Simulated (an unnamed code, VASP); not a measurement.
**Mo36F (F/Mo(110)): VASP beside the unnamed code**

One calculation is typed for both programs; each brings its own data sets. How far apart do they land? The structure shown is the start of the unnamed-code relaxation below; VASP solves that cell, so the two are compared at the walk's first step.

Main program and level: unnamed code; plane waves, with VASP 6.6.1 beside it; PBE.

## (1) The starting structure

The cell holds 37 atoms: 36 Mo and 1 F. Its edges and angles: a = 8.184 Å, b = 8.184 Å, c = 26.182 Å, α = 90.0°, β = 90.0°, γ = 70.5°. Vacuum lies along c.

## (2) the unnamed code: relaxation, PBE

The unnamed code runs on its default PAW (the set named soft_2) files.

The two programs are compared at the cell with which this relaxation starts, whose forces are those of its first step.

input.yaml

```yaml
crystal:
  lattice:
    - [6.6821590821, -4.725, 0.0]
    - [6.6821590821, 4.725, 0.0]
    - [0.0, 0.0, 26.1817312062]
  atoms:
    - { symbol: Mo, position: [0.0, 0.0, 0.3437511419] }
    - { symbol: Mo, position: [0.1666666667, 0.1666666667, 0.4288252092] }
    - { symbol: Mo, position: [0.0, 0.0, 0.5147484713] }
    - { symbol: Mo, position: [0.1666666667, 0.1666666667, 0.596719817] }
    - { symbol: Mo, position: [0.0, 0.3333333333, 0.3437511419] }
    - { symbol: Mo, position: [0.1666666667, 0.5, 0.4288252092] }
    - { symbol: Mo, position: [0.0, 0.3333333333, 0.5147484713] }
    - { symbol: Mo, position: [0.1666666667, 0.5, 0.596719817] }
    - { symbol: Mo, position: [0.0, 0.6666666667, 0.3437511419] }
    - { symbol: Mo, position: [0.1666666667, 0.8333333333, 0.4288252092] }
    - { symbol: Mo, position: [0.0, 0.6666666667, 0.5147484713] }
    - { symbol: Mo, position: [0.1666666667, 0.8333333333, 0.596719817] }
    - { symbol: Mo, position: [0.3333333333, 0.0, 0.3437511419] }
    - { symbol: Mo, position: [0.5, 0.1666666667, 0.4288252092] }
    - { symbol: Mo, position: [0.3333333333, 0.0, 0.5147484713] }
    - { symbol: Mo, position: [0.5, 0.1666666667, 0.596719817] }
    - { symbol: Mo, position: [0.3333333333, 0.3333333333, 0.3437511419] }
    - { symbol: Mo, position: [0.5, 0.5, 0.4288252092] }
    - { symbol: Mo, position: [0.3333333333, 0.3333333333, 0.5147484713] }
    - { symbol: Mo, position: [0.5, 0.5, 0.596719817] }
    - { symbol: Mo, position: [0.3333333333, 0.6666666667, 0.3437511419] }
    - { symbol: Mo, position: [0.5, 0.8333333333, 0.4288252092] }
    - { symbol: Mo, position: [0.3333333333, 0.6666666667, 0.5147484713] }
    - { symbol: Mo, position: [0.5, 0.8333333333, 0.596719817] }
    - { symbol: Mo, position: [0.6666666667, 0.0, 0.3437511419] }
    - { symbol: Mo, position: [0.8333333333, 0.1666666667, 0.4288252092] }
    - { symbol: Mo, position: [0.6666666667, 0.0, 0.5147484713] }
    - { symbol: Mo, position: [0.8333333333, 0.1666666667, 0.596719817] }
    - { symbol: Mo, position: [0.6666666667, 0.3333333333, 0.3437511419] }
    - { symbol: Mo, position: [0.8333333333, 0.5, 0.4288252092] }
    - { symbol: Mo, position: [0.6666666667, 0.3333333333, 0.5147484713] }
    - { symbol: Mo, position: [0.8333333333, 0.5, 0.596719817] }
    - { symbol: Mo, position: [0.6666666667, 0.6666666667, 0.3437511419] }
    - { symbol: Mo, position: [0.8333333333, 0.8333333333, 0.4288252092] }
    - { symbol: Mo, position: [0.6666666667, 0.6666666667, 0.5147484713] }
    - { symbol: Mo, position: [0.8333333333, 0.8333333333, 0.596719817] }
    - { symbol: F, position: [0.28, 0.28, 0.6562488581] }
kpoints:
  mp_grid: { grid: [4, 4, 1] }
hamiltonian:
  xc: pbe
scf:
  occupations: { method: fermi_dirac, width: 0.1 }
  convergence: { dr2_threshold: 1.0e-08 }
efield:
  axis: 3
  dipole_correction: true
  ramp_position: 0.97
  ramp_width: 0.06
relax:
  f_tol: 0.02
  max_steps: 60
  constraints:
    - { sites: [0, 1, 4, 5, 8, 9, 12, 13, 16, 17, 20, 21, 24, 25, 28, 29, 32, 33] }
output:
  write_potential: true
  write_density: true
  volumetric_format: npy
```

Started as:

```bash
dft run input.yaml --threads 4 --pin off --max-ram 16384MiB --backend cpu --events-out ev --progress --plain --runs-dir out
```

Numbers of over 12 decimals in the logs are rounded to 6 here.

The log of the run:

```text
Engine: dft, aarch64-unknown-linux-gnu
Pseudopotentials: kind: paw
Pseudopotential: Mo, paw, valence charge 14, recommended cutoff 420 eV (normal), Mo.paw
Pseudopotential: F, paw, valence charge 7, recommended cutoff 420 eV (normal), F.paw
Functional definition: PBE
  parameter kappa = 0.804
  parameter beta = 0.066725
  exchange = pbe_x(kappa = kappa, mu = beta*pi^2/3)
  correlation = pbe_c(beta = beta)
Crystal: 37 atoms, lattice volume = 1653.282 Å³
Basis set: ecut = 420 eV, 32323 PW (Γ), exchange–correlation on 120×120×360 points (8 copies of the dense FFT grid, shifted against one another)
Bands: 307, of which v1, the nominal top of the filled ones, is band 256 counted from 1 (255 counted from 0)
Symmetry: 2 space group operations
Space group: Cm (ITA 8), of the structure as read, at distance tolerance 1.2e-4 Å
k-points: 7 of 16 (time reversal used)
Non-local potential: Mo, projectors of the file, l = 0: 3, l = 1: 2, l = 2: 2, l = 3: 1
Non-local potential: F, projectors of the file, l = 0: 2, l = 1: 2, l = 2: 1
PAW form: soft (Blöchl's): semilocal exchange-correlation on the pseudo side does not see the compensation charge
PAW one-centre angular grid: Mo, 590 points (default); XC on 64 Gauss nodes
PAW one-centre angular grid: F, 110 points (default); XC on 64 Gauss nodes
Initial density: superposition of atomic densities (neutral atoms: chi_scale 0, normalization atom), corrected by the library's trained network
Initial wavefunctions: pseudopotential atomic-orbital guess
Functional: x = pbe(κ = 0.804, μ = 0.219515), c = pbe(β = 0.066725)
SCF iter   1: F=—  HF=-179204.401187 eV  |F-HF|=—  |Δ(HF+E_count)|=         —  Δρ=4.23e-3  dr2=2.24e0  ethr=1.77e-3  p=0.030 e·Å  D=3.26e-3 V/Å  ΔV_dip=-0.09 eV  dr2_dipole=3.62e-1  V_vac-E_F(+/−)=4.74/4.83 eV  ⟨swp⟩=10.3  Hψ=11035  notcnv=0
efield: sawtooth ramp at fractional position 0.9700 (set: `efield.ramp_position`, or a place that a band, a saddle search or an elastic batch's reference lends), width 0.0600; the density the first Hamiltonian is built on has a dipole p = 0.030 e·Å; the dipole correction subtracts the counter field D = 3.26e-3 V/Å, which shifts the + side's vacuum level by -0.09 eV against the − side's; the planar-averaged density in the ramp window peaks in size at 1.7e-5 e/Å³
preconditioner: auto → LDOS  [metal: Δε(μ)=0.010 eV  Ē_g=3.901 eV  σ=0.100 eV  W_gap=0.03  n_scr=304 (ndim 8)  ℏωp=13.6 eV  f_vac=0.587  D(μ)=31.41/eV (n_scr^D=178)  β→1.0]
SCF iter   2: F=—  HF=-179204.357671 eV  |F-HF|=—  |Δ(HF+E_count)|=   4.35e-2  Δρ=2.00e-3  dr2=2.13e-1  ethr=4.38e-4  p=0.010 e·Å  D=1.10e-3 V/Å  ΔV_dip=-0.03 eV  dr2_dipole=2.16e-3  V_vac-E_F(+/−)=4.67/4.69 eV  ⟨swp⟩=2.3  Hψ=2623  notcnv=0
SCF iter   3: F=—  HF=-179204.342073 eV  |F-HF|=—  |Δ(HF+E_count)|=   1.56e-2  Δρ=4.15e-4  dr2=8.89e-3  ethr=4.16e-5  p=0.011 e·Å  D=1.18e-3 V/Å  ΔV_dip=-0.03 eV  dr2_dipole=6.13e-4  V_vac-E_F(+/−)=4.67/4.70 eV  ⟨swp⟩=2.0  Hψ=2959  notcnv=0
SCF iter   4: F=—  HF=-179204.341991 eV  |F-HF|=—  |Δ(HF+E_count)|=   8.22e-5  Δρ=1.57e-4  dr2=1.24e-3  ethr=1.74e-6  p=0.011 e·Å  D=1.26e-3 V/Å  ΔV_dip=-0.03 eV  dr2_dipole=7.81e-5  V_vac-E_F(+/−)=4.66/4.69 eV  ⟨swp⟩=3.0  Hψ=3511  notcnv=0
SCF iter   5: F=—  HF=-179204.341941 eV  |F-HF|=—  |Δ(HF+E_count)|=   5.04e-5  Δρ=4.41e-5  dr2=8.09e-5  ethr=2.42e-7  p=0.012 e·Å  D=1.33e-3 V/Å  ΔV_dip=-0.03 eV  dr2_dipole=1.90e-6  V_vac-E_F(+/−)=4.65/4.69 eV  ⟨swp⟩=3.0  Hψ=3425  notcnv=0
SCF iter   6: F=—  HF=-179204.341972 eV  |F-HF|=—  |Δ(HF+E_count)|=   3.09e-5  Δρ=1.95e-5  dr2=1.54e-5  ethr=1.58e-8  p=0.013 e·Å  D=1.41e-3 V/Å  ΔV_dip=-0.04 eV  dr2_dipole=1.21e-7  V_vac-E_F(+/−)=4.65/4.69 eV  ⟨swp⟩=3.1  Hψ=3427  notcnv=0
SCF iter   7: F=—  HF=-179204.343460 eV  |F-HF|=—  |Δ(HF+E_count)|=   1.49e-3  Δρ=5.86e-6  dr2=2.13e-6  ethr=3.02e-9  p=0.013 e·Å  D=1.44e-3 V/Å  ΔV_dip=-0.04 eV  dr2_dipole=5.19e-10  V_vac-E_F(+/−)=4.65/4.69 eV  ⟨swp⟩=2.1  Hψ=3204  notcnv=0
SCF iter   8: F=—  HF=-179204.343461 eV  |F-HF|=—  |Δ(HF+E_count)|=   7.59e-7  Δρ=2.75e-6  dr2=2.58e-7  ethr=4.16e-10  p=0.013 e·Å  D=1.46e-3 V/Å  ΔV_dip=-0.04 eV  dr2_dipole=5.79e-9  V_vac-E_F(+/−)=4.65/4.68 eV  ⟨swp⟩=3.1  Hψ=3651  notcnv=0
SCF iter   9: F=—  HF=-179204.343461 eV  |F-HF|=—  |Δ(HF+E_count)|=   1.72e-7  Δρ=8.75e-7  dr2=2.69e-8  ethr=5.04e-11  p=0.013 e·Å  D=1.47e-3 V/Å  ΔV_dip=-0.04 eV  dr2_dipole=1.01e-9  V_vac-E_F(+/−)=4.65/4.68 eV  ⟨swp⟩=3.1  Hψ=4535  notcnv=0
SCF iter  10: F=-179204.343461 eV  HF=-179204.343461 eV  |F-HF|=2.12e-8  |Δ(HF+E_count)|=   5.63e-8  Δρ=3.54e-7  dr2=4.08e-9  ethr=1.96e-12  p=0.013 e·Å  D=1.47e-3 V/Å  ΔV_dip=-0.04 eV  dr2_dipole=1.48e-10  V_vac-E_F(+/−)=4.65/4.68 eV  ⟨swp⟩=10.3  Hψ=15081  notcnv=0
SCF 1 converged in 10 iterations: F = -179204.343461 eV  dr2 = 4.08e-9
[...]
k-point 6: bands = [... 252 lower, 3.7884, 3.7900, 3.8143, 3.8297, 3.9537, 4.0175, 4.0557, 4.0726, ... 47 higher]
--- Relaxed structure (5 steps of the walk, 5 accepted, 0 SCFs on fresh bases) ---
  F+E_penalty+E_count = -179204.40191808 eV   max|allowed force component| = 1.386e-2 eV/Å
  atoms:
    - { symbol: Mo, position: [0.0, 0.0, 0.343751] }
    - { symbol: Mo, position: [0.1666666667, 0.1666666667, 0.4288252092] }
    - { symbol: Mo, position: [3.539954135288386e-5, 3.539954135288386e-5, 0.514253] }
    - { symbol: Mo, position: [0.162715, 0.162715, 0.597557] }
    - { symbol: Mo, position: [2.7755575615628914e-17, 0.333333, 0.343751] }
    - { symbol: Mo, position: [0.166667, 0.5, 0.4288252092] }
    - { symbol: Mo, position: [0.00099691, 0.333462, 0.515233] }
    - { symbol: Mo, position: [0.169303, 0.502382, 0.598059] }
    - { symbol: Mo, position: [0.0, 0.6666666667, 0.343751] }
    - { symbol: Mo, position: [0.166667, 0.8333333333, 0.4288252092] }
    - { symbol: Mo, position: [-3.944927095711481e-6, 0.667705, 0.514653] }
    - { symbol: Mo, position: [0.167842, 0.832980, 0.596561] }
    - { symbol: Mo, position: [0.333333, 2.7755575615628914e-17, 0.343751] }
    - { symbol: Mo, position: [0.5, 0.166667, 0.4288252092] }
    - { symbol: Mo, position: [0.333462, 0.00099691, 0.515233] }
    - { symbol: Mo, position: [0.502382, 0.169303, 0.598059] }
    - { symbol: Mo, position: [0.333333, 0.333333, 0.343751] }
    - { symbol: Mo, position: [0.5, 0.5, 0.4288252092] }
    - { symbol: Mo, position: [0.333520, 0.333520, 0.515207] }
    - { symbol: Mo, position: [0.503902, 0.503902, 0.596145] }
    - { symbol: Mo, position: [0.3333333333, 0.666667, 0.343751] }
    - { symbol: Mo, position: [0.500000, 0.833333, 0.4288252092] }
    - { symbol: Mo, position: [0.332700, 0.666946, 0.514540] }
    - { symbol: Mo, position: [0.502027, 0.832338, 0.596342] }
[...]
- { symbol: Mo, position: [0.666667, 0.3333333333, 0.343751] }
    - { symbol: Mo, position: [0.833333, 0.500000, 0.4288252092] }
    - { symbol: Mo, position: [0.666946, 0.332700, 0.514540] }
    - { symbol: Mo, position: [0.832338, 0.502027, 0.596342] }
    - { symbol: Mo, position: [0.6666666667, 0.6666666667, 0.343751] }
    - { symbol: Mo, position: [0.8333333333, 0.8333333333, 0.4288252092] }
    - { symbol: Mo, position: [0.666932, 0.666932, 0.514626] }
    - { symbol: Mo, position: [0.834359, 0.834359, 0.596597] }
    - { symbol: F, position: [0.274598, 0.274598, 0.656093] }
```

Run time: 13 min. Hardware: 4 threads of Arm Neoverse V1, shared host; peak memory 9.2 GiB.

## (3) VASP: single point, PBE, start cell

The same cell, functional, mesh and smearing now go to VASP, with its own data sets.

Lines of VASP's logs that name or quote its potential files are left out.

INCAR

```
SYSTEM = Mo36F
PREC = Accurate
ENCUT = 520
EDIFF = 1E-06
NELM = 120
ISMEAR = -1
SIGMA = 0.1
LREAL = Auto
ALGO = Normal
GGA = PE
NBANDS = 296
LASPH = .TRUE.
LORBIT = 11
LWAVE = .FALSE.
LCHARG = .FALSE.
ISIF = 2
LDIPOL = .TRUE.
IDIPOL = 3
DIPOL = 0.5 0.5 0.476
LVHAR = .TRUE.
GGA_COMPAT = .FALSE.
NELMDL = -8
KPAR = 4
```

POSCAR

```
Mo36F
1.0
    6.6821590821     -4.7250000000      0.0000000000
    6.6821590821      4.7250000000      0.0000000000
    0.0000000000      0.0000000000     26.1817312062
Mo F
36 1
Direct
    0.0000000000      0.0000000000      0.3437511419
    0.1666666397      0.1666666397      0.4288251954
    0.0000000000      0.0000000000      0.5147484669
    0.1666666397      0.1666666397      0.5967198226
    0.9999999730      0.3333333063      0.3437511419
    0.1666666875      0.5000000208      0.4288251954
    0.9999999730      0.3333333063      0.5147484669
    0.1666666875      0.5000000208      0.5967198226
    0.0000000208      0.6666666875      0.3437511419
    0.1666666605      0.8333333272      0.4288251954
    0.0000000208      0.6666666875      0.5147484669
    0.1666666605      0.8333333272      0.5967198226
    0.3333333063      0.9999999730      0.3437511419
    0.5000000208      0.1666666875      0.4288251954
    0.3333333063      0.9999999730      0.5147484669
    0.5000000208      0.1666666875      0.5967198226
    0.3333333542      0.3333333542      0.3437511419
    0.4999999939      0.4999999939      0.4288251954
    0.3333333542      0.3333333542      0.5147484669
    0.4999999939      0.4999999939      0.5967198226
    0.3333333272      0.6666666605      0.3437511419
    0.4999999669      0.8333333002      0.4288251954
    0.3333333272      0.6666666605      0.5147484669
    0.4999999669      0.8333333002      0.5967198226
    0.6666666875      0.0000000208      0.3437511419
    0.8333333272      0.1666666605      0.4288251954
    0.6666666875      0.0000000208      0.5147484669
    0.8333333272      0.1666666605      0.5967198226
    0.6666666605      0.3333333272      0.3437511419
    0.8333333002      0.4999999669      0.4288251954
    0.6666666605      0.3333333272      0.5147484669
    0.8333333002      0.4999999669      0.5967198226
    0.6666666335      0.6666666335      0.3437511419
    0.8333333480      0.8333333480      0.4288251954
    0.6666666335      0.6666666335      0.5147484669
    0.8333333480      0.8333333480      0.5967198226
    0.2799999936      0.2799999936      0.6562488502
```

KPOINTS

```
Automatic mesh
0
Gamma
4 4 1
0 0 0
```

PAW data sets: Mo_sv and F (PBE family, release 64).

Started as:

```bash
mpirun -np 4 vasp_std
```

The log of the run:

```text
[banner, memory and clock lines left out]
running    4 mpi-ranks, on    1 nodes
[...]
LDA part: xc-table for (Slater+PW92), standard interpolation
 POSCAR, INCAR and KPOINTS ok, starting setup
[...]
entering main loop
       N       E                     dE             d eps       ncg     rms          rms(c)
DAV:   1     0.578698824573E+04    0.57870E+04   -0.32368E+05  5224   0.157E+03
DAV:   2    -0.141908804210E+03   -0.59289E+04   -0.58053E+04  4632   0.475E+02
DAV:   3    -0.394665078245E+03   -0.25276E+03   -0.24349E+03  5664   0.817E+01
DAV:   4    -0.406194632142E+03   -0.11530E+02   -0.11074E+02  5240   0.126E+01
[...]
DAV:  43    -0.377709114616E+03   -0.26039E-05    0.51126E-08  2472   0.265E-04    0.362E-04
DAV:  44    -0.377709115936E+03   -0.13205E-05    0.84892E-08  2384   0.208E-04    0.239E-04
DAV:  45    -0.377709116304E+03   -0.36755E-06    0.10265E-07  2360   0.159E-04
   1 F= -.37770912E+03 E0= -.37718782E+03  d E =-.104260E+01
```

OUTCAR, selected parts (step 3):

```text
  Total      -21.9714259    -24.7546770     -8.3329206      0.0000000      0.0000000      0.4270625
  in kB      -21.2922642    -23.9894818     -8.0753405      0.0000000      0.0000000      0.4138615
  external PRESSURE =     -17.7856955 kB  Pullay stress =       0.0000000 kB

 POSITION                                       TOTAL-FORCE (eV/Angst)
 -----------------------------------------------------------------------------------
      0.00000      0.00000      9.00000         0.014671      0.000000      0.494135
      2.22739      0.00000     11.22739         0.023299      0.000000     -0.485669
      0.00000      0.00000     13.47701         0.001918      0.000000     -0.025588
      2.22739      0.00000     15.62316        -0.492680      0.000000      0.280367
      8.90955     -3.15000      9.00000        -0.013631     -0.009769      0.468017
      4.45477      1.57500     11.22739         0.000371     -0.006688     -0.465840
      8.90955     -3.15000     13.47701         0.010795     -0.033882      0.051167
      4.45477      1.57500     15.62316         0.243597      0.111851      0.298031
      4.45477      3.15000      9.00000         0.006507      0.005601      0.472120
      6.68216      3.15000     11.22739        -0.006490      0.024942     -0.512642
      4.45477      3.15000     13.47701         0.039358      0.157544     -0.105608
      6.68216      3.15000     15.62316         0.065689     -0.046759     -0.045235
      8.90955      3.15000      9.00000        -0.013631      0.009769      0.468017
      4.45477     -1.57500     11.22739         0.000371      0.006688     -0.465840
[...]
-----------------------------------------------------------------------------------
    total drift:                               -0.001833     -0.000000      0.007000

  FREE ENERGIE OF THE ION-ELECTRON SYSTEM (eV)
  ---------------------------------------------------
  free  energy   TOTEN  =      -377.7091163037 eV

  energy  without entropy=     -376.6665165140  energy(sigma->0) =     -377.18781641

[... 2 further parts left out ...]
[key lines of the parts left out:]
E-fermi :   1.3432
```

This run has no spin polarisation, so a moment on Mo, if there is one, isn't seen. Its electron count is odd, so without a moment it is a metal by construction.

## (4) Comparison

Known differences besides the potentials themselves: the cutoff is 420 eV in the unnamed code and 520 eV in VASP (PREC = Accurate, projectors in real space). Total energies have different zeros and are not compared.

Forces on 9 of the 37 atoms, those with the largest forces and the largest differences (eV/Å; atoms numbered as in POSCAR):

```
atom         unnamed x, y, z            VASP x, y, z
 Mo1     0.014, 0.000, 0.515     0.015, 0.000, 0.494
 Mo4    -0.456, 0.000, 0.284    -0.493, 0.000, 0.280
Mo10   -0.007, 0.025, -0.510   -0.006, 0.025, -0.513
Mo22  -0.012, -0.050, -0.554  -0.011, -0.050, -0.557
Mo26  -0.007, -0.025, -0.510  -0.006, -0.025, -0.513
Mo30   -0.012, 0.050, -0.554   -0.011, 0.050, -0.557
Mo32   -0.093, 0.156, -0.110   -0.092, 0.156, -0.082
Mo33     0.023, 0.000, 0.513     0.023, 0.000, 0.491
 F37   -0.187, 0.000, -0.088   -0.172, 0.000, -0.030
```

The forces differ by 11 meV/Å r.m.s., which is 5.1 % of the r.m.s. force of 0.222 eV/Å (both taken over all components). Where the cell holds vacuum, a pressure given here is an average over it and none of the material.

## (5) Results

```yaml
r_m_s_force_difference_single_point_pbe_start_cell: 5.1 % of the r.m.s. force
```

**Reading.** The r.m.s. force difference is 5.1 % of the r.m.s. force (single point, PBE, start cell), beyond the 3 % picked in this series as the mark of a large difference. Such differences can come from data sets, numerical settings and the points named under the comparisons, not from the functional's error against experiment.

[Lines on the potential files, build, host, timing and source positions are cut from VASP's logs without a mark.]

[Logs are printed without paths, hosts, clocks, repeated set-up lines and the standing remarks that a program may print on its own settings, such as how far it seeks lower states.]

[Hosts, paths, dates, database ids (printed as entryN), source tags and the programs' standing remarks are cut or masked in the printed files.]

[VASP runs that did not converge can be left out without a line of their own.]
